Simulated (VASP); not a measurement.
# In20P20HCl in VASP: single point with PBE+D3(BJ)

Aim: the single point of In20P20HCl with PBE+D3(BJ).

Program: VASP 6.6.1. These are calculated values, not measurements. Logs are shortened: lines on timing, memory, paths and dates and some standing lists are left out, and cuts for length are marked.

## Step 1: The structure

The cell holds a slab with vacuum, 42 atoms: a = 8.300 Å, b = 11.738 Å, c = 23.800 Å, α = 90.00°, β = 90.00°, γ = 90.00°.

The cell was built by a generator and needn't be a form met in nature.

## Step 2: Single point, PBE+D3(BJ)

INCAR reads:

```
ALGO = Normal ; EDIFF = 1E-7
ENCUT = 400 ; GGA = PE
ISIF = 2 ; ISMEAR = 0
ISYM = 0 ; IVDW = 12
LASPH = True ; LCHARG = False
LREAL = Auto ; LWAVE = False
NELM = 60 ; PREC = Accurate
SIGMA = 0.05
```

KPOINTS reads:

```
k-points
0
Gamma
  2 2 1
```

POSCAR reads:

```
In20P20HCl
1.0
    8.3000193976      0.0000000000      0.0000000000
    0.0000000000     11.7380000000      0.0000000000
    0.0000000000      0.0000000000     23.8000193976
In P Cl H
20 20 1 1
Direct
    0.0000000000      0.0000000000      0.1050419312
    0.7500000000      0.2500000000      0.1922269378
    0.2500000000      0.2500000000      0.1922269378
    0.5000000000      0.0000000000      0.1050419312
    0.5000000000      0.0000000000      0.2794119445
    0.2500000000      0.2500000000      0.3665969511
    0.7500000000      0.2500000000      0.3665969511
    0.0000000000      0.0000000000      0.2794119445
    0.0000000000      0.0000000000      0.4537819578
    0.5000000000      0.0000000000      0.4537819578
    0.0000000000      0.5000000000      0.1050419312
    0.7500000000      0.7500000000      0.1922269378
    0.2500000000      0.7500000000      0.1922269378
    0.5000000000      0.5000000000      0.1050419312
    0.5000000000      0.5000000000      0.2794119445
    0.2500000000      0.7500000000      0.3665969511
    0.7500000000      0.7500000000      0.3665969511
    0.0000000000      0.5000000000      0.2794119445
    0.0000000000      0.5000000000      0.4537819578
    0.5000000000      0.5000000000      0.4537819578
    0.0000000000      0.3750000000      0.1922269378
    0.5000000000      0.3750000000      0.1922269378
    0.7500000000      0.1250000000      0.1050419312
    0.2500000000      0.1250000000      0.1050419312
    0.5000000000      0.3750000000      0.3665969511
    0.0000000000      0.3750000000      0.3665969511
    0.2500000000      0.1250000000      0.2794119445
    0.7500000000      0.1250000000      0.2794119445
    0.7500000000      0.1250000000      0.4537819578
    0.2500000000      0.1250000000      0.4537819578
    0.0000000000      0.8750000000      0.1922269378
    0.5000000000      0.8750000000      0.1922269378
    0.7500000000      0.6250000000      0.1050419312
    0.2500000000      0.6250000000      0.1050419312
    0.5000000000      0.8750000000      0.3665969511
    0.0000000000      0.8750000000      0.3665969511
    0.2500000000      0.6250000000      0.2794119445
    0.7500000000      0.6250000000      0.2794119445
    0.7500000000      0.6250000000      0.4537819578
    0.2500000000      0.6250000000      0.4537819578
    0.5000000000      0.5000000000      0.5563028826
    0.2500000000      0.6250000000      0.5117651038
```

Potentials or basis: VASP PAW PBE potentials, release 64 (In_d, P, Cl, H).

Started as:

```console
cat potpaw_PBE.64/In_d/POTCAR potpaw_PBE.64/P/POTCAR potpaw_PBE.64/Cl/POTCAR potpaw_PBE.64/H/POTCAR > POTCAR
mpirun -np 8 vasp_std > vasp.out
```

OUTCAR:

```text
EDIFF = 1E-7
   ENCUT = 400
   GGA = PE
   ISIF = 2
   ISMEAR = 0
   ISYM = 0
   IVDW = 12
   LASPH = True
   LREAL = Auto
   NELM = 60
   PREC = Accurate
 IVDW          = 12

 ion  position               nearest neighbor table
   1  0.000  0.000  0.105-  31 2.54  24 2.54  23 2.54
   2  0.750  0.250  0.192-  23 2.54  22 2.54  21 2.54  28 2.54
   3  0.250  0.250  0.192-  24 2.54  22 2.54  21 2.54  27 2.54
   4  0.500  0.000  0.105-  32 2.54  24 2.54  23 2.54
   5  0.500  0.000  0.279-  35 2.54  28 2.54  27 2.54  32 2.54
   6  0.250  0.250  0.367-  27 2.54  26 2.54  25 2.54  30 2.54
   7  0.750  0.250  0.367-  28 2.54  26 2.54  25 2.54  29 2.54
   8  0.000  0.000  0.279-  36 2.54  28 2.54  27 2.54  31 2.54
   9  0.000  0.000  0.454-  29 2.54  30 2.54  36 2.54
  10  0.500  0.000  0.454-  29 2.54  30 2.54  35 2.54
  11  0.000  0.500  0.105-  21 2.54  33 2.54  34 2.54
  12  0.750  0.750  0.192-  33 2.54  32 2.54  31 2.54  38 2.54
  13  0.250  0.750  0.192-  34 2.54  32 2.54  31 2.54  37 2.54
  14  0.500  0.500  0.105-  22 2.54  33 2.54  34 2.54
  15  0.500  0.500  0.279-  25 2.54  37 2.54  38 2.54  22 2.54
  16  0.250  0.750  0.367-  37 2.54  36 2.54  35 2.54  40 2.54
  17  0.750  0.750  0.367-  38 2.54  36 2.54  35 2.54  39 2.54
  18  0.000  0.500  0.279-  26 2.54  37 2.54  38 2.54  21 2.54
  19  0.000  0.500  0.454-  39 2.54  40 2.54  26 2.54
  20  0.500  0.500  0.454-  41 2.44  40 2.54  39 2.54  25 2.54
  21  0.000  0.375  0.192-  11 2.54   3 2.54   2 2.54  18 2.54
  22  0.500  0.375  0.192-  14 2.54   3 2.54   2 2.54  15 2.54
  23  0.750  0.125  0.105-   2 2.54   1 2.54   4 2.54
  24  0.250  0.125  0.105-   3 2.54   1 2.54   4 2.54
  25  0.500  0.375  0.367-  15 2.54   7 2.54   6 2.54  20 2.54
  26  0.000  0.375  0.367-  18 2.54   7 2.54   6 2.54  19 2.54
  27  0.250  0.125  0.279-   6 2.54   5 2.54   8 2.54   3 2.54
  28  0.750  0.125  0.279-   7 2.54   5 2.54   8 2.54   2 2.54
  29  0.750  0.125  0.454-   9 2.54  10 2.54   7 2.54
  30  0.250  0.125  0.454-   9 2.54  10 2.54   6 2.54
  31  0.000  0.875  0.192-   1 2.54  12 2.54  13 2.54   8 2.54
  32  0.500  0.875  0.192-   4 2.54  12 2.54  13 2.54   5 2.54
  33  0.750  0.625  0.105-  12 2.54  11 2.54  14 2.54
  34  0.250  0.625  0.105-  13 2.54  11 2.54  14 2.54
  35  0.500  0.875  0.367-   5 2.54  16 2.54  17 2.54  10 2.54
  36  0.000  0.875  0.367-   8 2.54  16 2.54  17 2.54   9 2.54
  37  0.250  0.625  0.279-  16 2.54  15 2.54  18 2.54  13 2.54
  38  0.750  0.625  0.279-  17 2.54  15 2.54  18 2.54  12 2.54
  39  0.750  0.625  0.454-  19 2.54  20 2.54  17 2.54
  40  0.250  0.625  0.454-  42 1.38  20 2.54  19 2.54  16 2.54
  41  0.500  0.500  0.556-  20 2.44
  42  0.250  0.625  0.512-  40 1.38

IMPORTANT INFORMATION: All symmetrisations will be switched off!
NOSYMM: (Re-)initialisation of all symmetry stuff for point group C_1.

----------------------------------------------------------------------------------------

                                     Primitive cell

  volume of cell :    2318.7318

  direct lattice vectors                    reciprocal lattice vectors
     8.300019398  0.000000000  0.000000000     0.120481646  0.000000000  0.000000000
     0.000000000 11.738000000  0.000000000     0.000000000  0.085193389  0.000000000
     0.000000000  0.000000000 23.800019398     0.000000000  0.000000000  0.042016772

  length of vectors
     8.300019398 11.738000000 23.800019398     0.120481646  0.085193389  0.042016772

  position of ions in fractional coordinates (direct lattice)
     0.000000000  0.000000000  0.105041931
     0.750000000  0.250000000  0.192226938
     0.250000000  0.250000000  0.192226938
     0.500000000  0.000000000  0.105041931
     0.500000000  0.000000000  0.279411944
     0.250000000  0.250000000  0.366596951
[... 34 lines left out ...]
     0.500000000  0.500000000  0.556302883
     0.250000000  0.625000000  0.511765104

  ion indices of the primitive-cell ions
   primitive index   ion index
                 1           1
                 2           2
                 3           3
                 4           4
                 5           5
                 6           6
[... 34 lines left out ...]
                41          41
                42          42

----------------------------------------------------------------------------------------

 KPOINTS: k-points

Automatic generation of k-mesh.
 Grid dimensions read from file:
 generate k-points for:    2    2    1

 Generating k-lattice:

  Cartesian coordinates                     Fractional coordinates (reciprocal lattice)
     0.060240823  0.000000000  0.000000000     0.500000000  0.000000000  0.000000000
     0.000000000  0.042596694  0.000000000     0.000000000  0.500000000  0.000000000
     0.000000000  0.000000000  0.042016772     0.000000000  0.000000000  1.000000000

  Length of vectors
     0.060240823  0.042596694  0.042016772

  Shift w.r.t. Gamma in fractional coordinates (k-lattice)
     0.000000000  0.000000000  0.000000000

 Subroutine IBZKPT returns following result:
 ===========================================

 Found      4 irreducible k-points:

 Following reciprocal coordinates:
            Coordinates               Weight
  0.000000  0.000000  0.000000      1.000000
  0.500000  0.000000  0.000000      1.000000
  0.000000  0.500000  0.000000      1.000000
  0.500000  0.500000  0.000000      1.000000
   k-points           NKPTS =      4   k-points in BZ     NKDIM =      4   number of bands    NBANDS=    224
   number of dos      NEDOS =    301   number of ions     NIONS =     42
   total plane-waves  NPLWV = 691200
   dimension x,y,z NGX =    54 NGY =   80 NGZ =  160
   dimension x,y,z NGXF=   108 NGYF=  160 NGZF=  320
   ions per type =              20  20   1   1
   NGX,Y,Z   is equivalent  to a cutoff of  10.82, 11.33, 11.18 a.u.
   NGXF,Y,Z  is equivalent  to a cutoff of  21.63, 22.66, 22.35 a.u.
 SYSTEM =  unknown system
   PREC   = accura    normal or accurate (medium, high low for compatibility)
   ISTART =      0    job   : 0-new  1-cont  2-samecut
   ICHARG =      2    charge: 1-file 2-atom 10-const
   ISPIN  =      1    spin polarized calculation?
   LNONCOLLINEAR =      F non collinear calculations
   LSORBIT =      F    spin-orbit coupling
   LASPH  =      T    aspherical Exc in radial PAW
   ENCUT  =  400.0 eV  29.40 Ry    5.42 a.u.  13.54 19.14 38.81*2*pi/ulx,y,z
   NELM   =     60;   NELMIN=  2; NELMDL= -5     # of ELM steps
   EDIFF  = 0.1E-06   stopping-criterion for ELM
   LREAL  =      T    real-space projection
   EDIFFG = 0.1E-05   stopping-criterion for IOM
   NSW    =      0    number of steps for IOM
   IBRION =     -1    ionic relax: 0-MD 1-quasi-New 2-CG
   NFREE  =      0    steps in history (QN), initial steepest desc. (CG)
   ISIF   =      2    stress and relaxation
   ISYM   =      0    0-nonsym 1-usesym 2-fastsym
   POTIM  = 0.5000    time-step for ionic-motion
   TEBEG  =    0.0;   TEEND  =   0.0 temperature during run
   PSTRESS=    0.0 pullay stress
   NELECT =     368.0000    total number of electrons
   NUPDOWN=      -1.0000    fix difference up-down
   EMIN   =  10.00;   EMAX   =-10.00  energy-range for DOS
   EFERMI =   0.00;   METHOD = LEGACY
   ISMEAR =     0;   SIGMA  =   0.05  broadening in eV -4-tet -1-fermi 0-gaus
   EFERMI_NEDOS =   21; number of points for ismear=-14 and -15
   IALGO  =     38    algorithm
   IMIX   =      4    mixing-type and parameters
     AMIX     =   0.40;   BMIX     =  1.00
     AMIX_MAG =   1.60;   BMIX_MAG =  1.00
  volume/ion in A,a.u.               =      55.21       372.56
  Fermi-wavevector in a.u.,A,eV,Ry     =   0.886354  1.674966 10.689058  0.785624
  Thomas-Fermi vector in A             =   2.007509
   LORBIT       =      0    0 simple, 1 ext, 2 COOP (PROOUT), +10 PAW based schemes
   GGA     = PE    functional components
   LHFCALC =     F    Hartree Fock is set to
   AEXX    =    0.0000 exact exchange contribution
   IVDW    =    12    specifies the selected vdW correction
   LEPSILON=     F    determine dielectric tensor
   LRPA    =     F    only Hartree local field effects (RPA)
 non-spin polarized calculation
 Gauss-broadening in eV      SIGMA  =   0.05
  energy-cutoff  :      400.00
  volume of cell :     2318.73
 maximum number of plane-waves:     42137
   NGX = 27   NGY = 39   NGZ = 77

 number of electron     367.9999923 magnetization

 Free energy of the ion-electron system (eV)
  ---------------------------------------------------
  ext. energy  EPLUGINS =         0.00000000
  ---------------------------------------------------
  free energy    TOTEN  =      -162.52272144 eV

  energy without entropy =     -162.52271279  energy(sigma->0) =     -162.52271711

 E-fermi :  -0.3149     XC(G=0):  -4.7816

 val. band max:       -0.4534981201   @ k =   0.0000   0.5000   0.0000
 cond. band min:      -0.1787562983   @ k =   0.0000   0.0000   0.0000
 fundamental gap:      0.2747418218
 Fermi energy:        -0.3148981413

 k-point     1 :       0.0000    0.0000    0.0000
  band No.  band energies     occupation
      1     -15.1078      2.00000
      2     -15.0797      2.00000
      3     -15.0675      2.00000
      4     -15.0448      2.00000
      5     -15.0375      2.00000
      6     -15.0141      2.00000
[... 188 lines left out ...]
    195       1.6088      0.00000
    196       1.7039      0.00000

 k-point     2 :       0.5000    0.0000    0.0000
  band No.  band energies     occupation
      1     -15.1057      2.00000
      2     -15.0791      2.00000
      3     -15.0650      2.00000
      4     -15.0414      2.00000
      5     -15.0344      2.00000
      6     -15.0130      2.00000
[... 188 lines left out ...]
    195       2.2883      0.00000
    196       2.3609      0.00000

 k-point     3 :       0.0000    0.5000    0.0000
  band No.  band energies     occupation
      1     -15.1076      2.00000
      2     -15.0796      2.00000
      3     -15.0668      2.00000
      4     -15.0445      2.00000
      5     -15.0379      2.00000
      6     -15.0143      2.00000
[... 188 lines left out ...]
    195       1.8058      0.00000
    196       1.8737      0.00000

 k-point     4 :       0.5000    0.5000    0.0000
  band No.  band energies     occupation
      1     -15.1056      2.00000
      2     -15.0791      2.00000
      3     -15.0649      2.00000
      4     -15.0414      2.00000
      5     -15.0345      2.00000
      6     -15.0132      2.00000
[... 188 lines left out ...]
    195       2.2230      0.00000
    196       2.2630      0.00000
 [bands above 196 left out]

------------------------ aborting loop because EDIFF is reached ----------------------------------------

 Edisp (eV)   -9.81557

 E8    (eV) :    -4.4660

  FORCE on cell =-STRESS in cart. coord.  units (eV):
  Direction    XX          YY          ZZ          XY          YZ          ZX
  --------------------------------------------------------------------------------------
  -------------------------------------------------------------------------------------
  Total       1.71296    -3.34708     9.82315     0.61025    -2.10473    -0.40583
  in kB       1.18361    -2.31274     6.78751     0.42166    -1.45431    -0.28041
  external pressure =        1.89 kB  Pullay stress =        0.00 kB

 VOLUME and BASIS-vectors are now :
 -----------------------------------------------------------------------------
  energy-cutoff  :      400.00
  volume of cell :     2318.73
      direct lattice vectors                 reciprocal lattice vectors
     8.300019398  0.000000000  0.000000000     0.120481646  0.000000000  0.000000000
     0.000000000 11.738000000  0.000000000     0.000000000  0.085193389  0.000000000
     0.000000000  0.000000000 23.800019398     0.000000000  0.000000000  0.042016772

 POSITION                                       TOTAL-FORCE (eV/Angst)
 -----------------------------------------------------------------------------------
      0.00000      0.00000      2.50000         0.006364      1.032676      0.944249
      6.22501      2.93450      4.57500        -0.009930     -0.383351      0.139911
      2.07500      2.93450      4.57500         0.011614     -0.397414      0.160100
      4.15001      0.00000      2.50000        -0.006243      1.038783      0.930762
      4.15001      0.00000      6.65001        -0.031800      0.442983     -0.008808
      2.07500      2.93450      8.72501         0.026469     -0.449911     -0.147876
[... 34 lines left out ...]
      4.15001      5.86900     13.24002        -0.142238     -0.529803      0.020853
      2.07500      7.33625     12.18002         0.109499      0.869753      1.001758
 -----------------------------------------------------------------------------------
    total drift:                                0.000014      0.003919      0.005162

  FREE ENERGIE OF THE ION-ELECTRON SYSTEM (eV)
  ---------------------------------------------------
  free  energy   TOTEN  =      -172.3382941542 eV

  energy  without entropy=     -172.3382855063  energy(sigma->0) =     -172.33828983
```

It took 14 min on 8 MPI ranks of Intel Xeon Platinum 8488C (Sapphire Rapids), shared host; peak memory 0.48 GiB.

Results:

```yaml
Free_energy: -172.3383 eV
Largest_force: 1.477 eV/Å
Band_gap_on_the_k_mesh: 0.27 eV, indirect (least direct gap 0.31 eV)
Dispersion_energy_per_atom: -0.234 eV
```

Forces in eV/Å, atoms in the order of the input:
```
In   0.006  1.033  0.944
In  -0.010 -0.383  0.140
In   0.012 -0.397  0.160
In  -0.006  1.039  0.931
In  -0.032  0.443 -0.009
In   0.026 -0.450 -0.148
In  -0.024 -0.424 -0.039
In   0.039  0.405  0.079
In  -0.031  1.095 -0.991
In   0.032  1.126 -0.912
In  -0.056  1.012  0.952
In   0.004 -0.402  0.171
In  -0.005 -0.230  0.032
In   0.058  1.003  0.987
In   0.108  0.307  0.028
In  -0.149  0.565 -0.383
In   0.241 -0.523  0.101
In  -0.113  0.374 -0.027
In  -0.714  0.755 -0.935
In   0.615  0.393  0.100
P    0.012 -0.534 -0.224
P   -0.014 -0.531 -0.269
P   -0.001 -0.273 -1.222
P    0.002 -0.273 -1.236
P   -0.115 -0.357  0.254
P    0.114 -0.427  0.259
P    0.013 -0.060 -0.031
P   -0.010 -0.047 -0.008
P    0.012 -0.298  1.204
P   -0.010 -0.319  1.251
P   -0.003 -0.559 -0.233
P    0.002 -0.562 -0.220
P   -0.001 -0.288 -1.261
P   -0.001 -0.201 -1.133
P    0.009 -0.607  0.266
P    0.000 -0.483  0.101
P    0.002 -0.218  0.397
P   -0.006 -0.067 -0.070
P    0.204  0.143  0.573
P   -0.178 -1.118 -0.602
Cl  -0.142 -0.530  0.021
H    0.109  0.870  1.002
```

Caveat: spin-orbit coupling is left out, which moves the levels of the heavy elements. Expect the measured gap to be larger: semilocal functionals such as PBE lack the derivative discontinuity.
